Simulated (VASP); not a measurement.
Level of theory: PBEsol GGA, VASP's PBE PAW potentials (set 64) (plane waves; VASP).

The input files of a VASP run:

File KPOINTS:
```
Automatic mesh
0
Gamma
12 12 5
0 0 0
```

File POSCAR:
```
CrO
1
    2.5756259644     0.0000000000    -0.0000000000
   -1.2878129822     2.2305575372     0.0000000000
   -0.0000000000    -0.0000000000     6.2735945671
Cr O
2 2
Direct
  0.3333330000   0.6666670000   0.0326093592
  0.6666670000   0.3333330000   0.5326093592
  0.3333330000   0.6666670000   0.3423906408
  0.6666670000   0.3333330000   0.8423906408
```

INCAR:
```
LORBIT  =  10
LCHARG  =  F
NSW  =  60
EDIFFG  =  -0.02
SIGMA  =  0.1
ISPIN  =  2
MAGMOM  =  2*3.0 2*0.0
IBRION  =  2
LWAVE  =  F
GGA  =  PS   ! PBEsol
LMAXMIX  =  4
LASPH  =  T
PREC  =  Accurate
EDIFF  =  1E-6
ISIF  =  3   ! ions, shape and volume
SYSTEM  =  CrO
ISMEAR  =  1   ! Methfessel-Paxton
ENCUT  =  520
NELM  =  100   ! most electronic steps
ALGO  =  Normal   ! blocked Davidson
LREAL  =  F   ! projection in real space or not
```

POTCAR, in this order: Cr_pv O (PBE.64 set). Program: vasp_std.

The moments were started parallel, and other spin orders were not tried in this run.

Problem. Predict the energy per atom (σ→0), cell moment, volume per atom, band gap (on the k-mesh).

Solution. 
```yaml
energy per atom (σ→0): -9037 meV/atom
cell_moment: 0.00 μB
band gap (on the k-mesh): none (metal, semimetal or under 0.01 eV)
volume_per_atom: 9.04 Å^3/atom
```

OSZICAR:
```
...
DAV:   1    -0.361478356878E+02   -0.31266E-04   -0.25384E-02  6755   0.258E+00    0.106E-01
DAV:   2    -0.361479612862E+02   -0.12560E-03   -0.28658E-03  5723   0.542E-01    0.601E-02
DAV:   3    -0.361479177926E+02    0.43494E-04   -0.17405E-04  6691   0.116E-01    0.337E-02
DAV:   4    -0.361479108369E+02    0.69556E-05   -0.50594E-05  7032   0.768E-02    0.135E-02
DAV:   5    -0.361479087810E+02    0.20560E-05   -0.14115E-05  6035   0.399E-02    0.740E-03
DAV:   6    -0.361479077680E+02    0.10130E-05   -0.83779E-07  3505   0.874E-03    0.215E-03
DAV:   7    -0.361479075574E+02    0.21063E-06   -0.23165E-07  2901   0.355E-03
   5 F= -.36147908E+02 E0= -.36147995E+02  d E =-.111198E-03  mag=     0.0000
```

The structure was generated: CrO was put into the wurtzite type (P6_3mc), which need not be its known phase. This run relaxes it. Symmetry was kept, so distortions that lower it aren't found. The start is the result of an earlier pass, and its cell is already far from ideal wurtzite (c/a about 2.44). The moments vanished on every site, so these results are for a non-magnetic state; a magnetic state with a larger cell may lie lower.
